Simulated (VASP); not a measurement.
MnSb (NiAs type): the cohesive energy from VASP (plane waves, PAW) at several levels of theory. Atoms are spin-polarised in a large box without symmetry, with the spin fixed by Hund's rule, and may not be in the lowest state of each functional; no zero-point energy is added. Spin-orbit coupling is left out, which shifts such energies by up to tenths of an eV for the heavy elements here.

| level | cohesive energy (eV/atom) |
|---|---|
| PBE | 3.31 |
| revPBE | 2.89 |
| RPBE | 2.81 |
| revTPSS | 3.50 |

The cell of the PBE run:

```
MnSb
1.0
    2.04696    -3.54544     0.00000
    2.04696     3.54544     0.00000
    0.00000     0.00000     5.59171
Mn Sb
2 2
Direct
  0.00000   0.00000   0.50000
  0.00000   0.00000   0.00000
  0.33333   0.66667   0.25000
  0.66667   0.33333   0.75000
```
Starting moments (μB, in the order of the record's atoms Mn Mn Sb Sb): 3.2 3.2 -0.1 -0.1.

Only levels that ran to the end are used. Left out are those held back, those with too coarse a band path, GW runs whose mesh misses a band edge, hybrids' fits of cells that aren't cubic and levels without matching references; a question may draw on a part of the rest.
